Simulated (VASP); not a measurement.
A VASP calculation is set up with these files.

**INCAR**
```
SYSTEM = Nb
PREC = Accurate
ENCUT = 180
EDIFF = 1E-6
NELM = 100
ALGO = Normal
LREAL = .FALSE.
LASPH = .TRUE.
ISMEAR = 1
SIGMA = 0.1
GGA = PE
LMAXMIX = 4
LWAVE = .FALSE.
LCHARG = .FALSE.
ISIF = 3
IBRION = 2
NSW = 40
EDIFFG = -0.01
```

File KPOINTS:
```
Automatic mesh
0
Gamma
12 12 12
0 0 0
```

**POSCAR**
```
Nb
1
   -1.6500000000     1.6500000000     1.6500000000
    1.6500000000    -1.6500000000     1.6500000000
    1.6500000000     1.6500000000    -1.6500000000
Nb
1
Direct
  0.0000000000   0.0000000000   0.0000000000
```

POTCAR, in this order: Nb_sv (PBE.64 set). Program: vasp_std.

Output of the run:

standard output:
```
 POSCAR found type information on POSCAR Nb
 POSCAR found :  1 types and       1 ions
 Reading from existing POTCAR
 Reading from existing POTCAR
 LDA part: xc-table for (Slater+PW92), standard interpolation
 POSCAR, INCAR and KPOINTS ok, starting setup
 WAVECAR not read
 entering main loop
       N       E                     dE             d eps       ncg     rms          rms(c)
DAV:   1     0.227388474776E+02    0.22739E+02   -0.45200E+03  1730   0.613E+02
DAV:   2    -0.959780830339E+01   -0.32337E+02   -0.31580E+02  1650   0.177E+02
DAV:   3    -0.102486430771E+02   -0.65083E+00   -0.64230E+00  1878   0.212E+01
DAV:   4    -0.102598519646E+02   -0.11209E-01   -0.11200E-01  1698   0.272E+00
DAV:   5    -0.102602310412E+02   -0.37908E-03   -0.37906E-03  1944   0.367E-01    0.398E+01
DAV:   6    -0.936442192867E+01    0.89581E+00   -0.14278E+00  1662   0.134E+01    0.212E+01
DAV:   7    -0.921525723455E+01    0.14916E+00   -0.99917E-01  1836   0.107E+01    0.222E+00
DAV:   8    -0.920947154379E+01    0.57857E-02   -0.63407E-02  1654   0.275E+00    0.301E-01
DAV:   9    -0.920878185771E+01    0.68969E-03   -0.17080E-03  1630   0.451E-01    0.669E-02
DAV:  10    -0.920880535410E+01   -0.23496E-04   -0.10919E-04  1758   0.105E-01    0.462E-02
DAV:  11    -0.920880272238E+01    0.26317E-05   -0.28247E-06  1526   0.191E-02    0.928E-03
DAV:  12    -0.920880229244E+01    0.42994E-06   -0.17300E-07   788   0.435E-03
   1 F= -.92088023E+01 E0= -.92088452E+01  d E =-.920880E+01
 curvature:   0.00 expect dE= 0.000E+00 dE for cont linesearch  0.000E+00
 trial: gam= 0.00000 g(F)=  0.307E-62 g(S)=  0.489E+02 ort = 0.000E+00 (trialstep = 0.100E+01)
 search vector abs. value=  0.489E+02
 bond charge predicted

 -----------------------------------------------------------------------------
|                                                                             |
|     EEEEEEE  RRRRRR   RRRRRR   OOOOOOO  RRRRRR      ###     ###     ###     |
|     E        R     R  R     R  O     O  R     R     ###     ###     ###     |
|     E        R     R  R     R  O     O  R     R     ###     ###     ###     |
|     EEEEE    RRRRRR   RRRRRR   O     O  RRRRRR       #       #       #      |
|     E        R   R    R   R    O     O  R   R                               |
|     E        R    R   R    R   O     O  R    R      ###     ###     ###     |
|     EEEEEEE  R     R  R     R  OOOOOOO  R     R     ###     ###     ###     |
|                                                                             |
|     Orbital orthonormalization failed in the inversion of matrix            |
|     LAPACK: Routine ZPOTRF failed! kpoint: 8 spin: 1                        |
|                                                                             |
|     Possible solutions for this issue are:                                  |
|     - Please check whether the atoms are too close to each other.           |
|     - Decreasing POTIM might help during relaxations or MDs.                |
|     - Deleting CHGCAR or WAVECAR if incompatible with the structure.        |
|     - Try calculating without symmetrizing (ISYM = 0 or ISYM = -1).         |
|                                                                             |
|       ---->  I REFUSE TO CONTINUE WITH THIS SICK JOB ... BYE!!! <----       |
|                                                                             |
 -----------------------------------------------------------------------------
```

Problem. From input and log, find the fault in this run and mend it.

Solution. The cause: ENCUT is too low for a cell relaxation, so a huge false (Pulay) stress, about -164 GPa in pressure at the first step, throws the first change of the cell far off. VASP stops with an error: Orbital orthonormalization failed in the inversion of matrix LAPACK: Routine ZPOTRF failed! kpoint: 8 spin: 1 Possible solutions for this issue are: - Please check whether the atoms are too close to each other. - Decreasing POTIM might help during relaxations or MDs. - Deleting CHGCAR or WAVECAR if incompatible with the structure. - Try calculating without symmetrizing (ISYM = 0 or ISYM = -1). ----> I REFUSE TO CONTINUE WITH THIS SICK JOB ... BYE!!! <---- To mend it, set ENCUT = 400.

The mended run (PBE GGA, plane waves, VASP's PBE PAW potentials (set 64)) converges, and its OSZICAR ends with
```
   3 F= -.10225448E+02 E0= -.10225736E+02  d E =-.889884E-04
```

The compound is Nb in the bcc structure. The mended run relaxed the cell at this level, from 17.97 to 18.02 Å^3.
